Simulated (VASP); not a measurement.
Level of theory: LDA (Ceperley-Alder, Perdew-Zunger), VASP's LDA PAW potentials (set 64) (plane waves; VASP).

VASP input:

File KPOINTS:
```
K-points
0
Gamma
4 4 4
```

### INCAR
```
ALGO = Normal
EDIFF = 1E-6
ENCUT = 400
ISIF = 2
ISMEAR = 0
LASPH = T
LCHARG = F
LMAXMIX = 4
LREAL = F
LWAVE = F
NELM = 100
PREC = Accurate
SIGMA = 0.01
SYSTEM = CsPbF3
```

**POSCAR**
```
CsPbF3
4.840590
  1.0000000000   0.0000000000   0.0000000000
  0.0000000000   1.0000000000   0.0000000000
  0.0000000000   0.0000000000   1.0000000000
Cs Pb F
1 1 3
Cartesian
  0.5000000000   0.5000000000   0.5000000000
  0.0000000000   0.0000000000   0.0000000000
  0.0000000000   0.5000000000   0.0000000000
  0.5000000000   0.0000000000   0.0000000000
  0.0000000000   0.0000000000   0.5000000000
```

POTCAR, in this order: Cs_sv Pb_d F (LDA.64 set). Program: vasp_std.

The run wrote:

**OSZICAR**
```
       N       E                     dE             d eps       ncg     rms          rms(c)
DAV:   1     0.431953229130E+03    0.43195E+03   -0.19032E+04   520   0.137E+03
DAV:   2     0.978003500935E+01   -0.42217E+03   -0.41271E+03   662   0.396E+02
DAV:   3    -0.263535003925E+02   -0.36134E+02   -0.35946E+02   580   0.134E+02
DAV:   4    -0.274954264663E+02   -0.11419E+01   -0.11390E+01   660   0.273E+01
DAV:   5    -0.275314245969E+02   -0.35998E-01   -0.35989E-01   602   0.427E+00    0.888E+00
DAV:   6    -0.247885824135E+02    0.27428E+01   -0.11942E+01   688   0.292E+01    0.333E+00
DAV:   7    -0.247606263937E+02    0.27956E-01   -0.12447E+00   568   0.596E+00    0.204E+00
DAV:   8    -0.246957508557E+02    0.64876E-01   -0.19959E-01   594   0.383E+00    0.527E-01
DAV:   9    -0.246879373491E+02    0.78135E-02   -0.41107E-02   804   0.142E+00    0.129E-01
DAV:  10    -0.246882884599E+02   -0.35111E-03   -0.28820E-03   734   0.417E-01    0.311E-02
DAV:  11    -0.246882531489E+02    0.35311E-04   -0.15565E-04   684   0.918E-02    0.107E-02
DAV:  12    -0.246882553839E+02   -0.22351E-05   -0.61135E-05   754   0.521E-02    0.118E-02
DAV:  13    -0.246882525905E+02    0.27934E-05   -0.13604E-05   744   0.278E-02    0.144E-03
DAV:  14    -0.246882526408E+02   -0.50288E-07   -0.63319E-07   328   0.493E-03
   1 F= -.24688253E+02 E0= -.24688253E+02  d E =-.508297E-66
```

### OUTCAR
```
------------------------ aborting loop because EDIFF is reached ----------------------------------------
  FORCE on cell =-STRESS in cart. coord.  units (eV):
  Direction    XX          YY          ZZ          XY          YZ          ZX
  --------------------------------------------------------------------------------------
  Total       -5.5530795     -5.5530795     -5.5530795      0.0000000      0.0000000     -0.0000000
  in kB      -78.4421658    -78.4421658    -78.4421658      0.0000000      0.0000000     -0.0000000
  external PRESSURE =     -78.4421658 kB  Pullay stress =       0.0000000 kB
  volume of cell :      113.42
      direct lattice vectors                 reciprocal lattice vectors
     4.840590000  0.000000000  0.000000000     0.206586387  0.000000000  0.000000000
     0.000000000  4.840590000  0.000000000     0.000000000  0.206586387  0.000000000
     0.000000000  0.000000000  4.840590000     0.000000000  0.000000000  0.206586387
  FREE ENERGIE OF THE ION-ELECTRON SYSTEM (eV)
  ---------------------------------------------------
  free  energy   TOTEN  =       -24.6882526408 eV

  energy  without entropy=      -24.6882526408  energy(sigma->0) =      -24.68825264
```
(Selected blocks of OUTCAR.)

At this cut-off the stress carries a Pulay error, which pulls relaxed volumes low.

The structure comes from a computed database's CsPbF3 entry (Pm-3m); how it stands against other phases isn't given here. The cell was not relaxed at this level. The run is one of a series of settings (GGA removed, POTCAR Cs_sv Pb_d F (LDA.64 set) against the base run), some of them coarse on purpose.
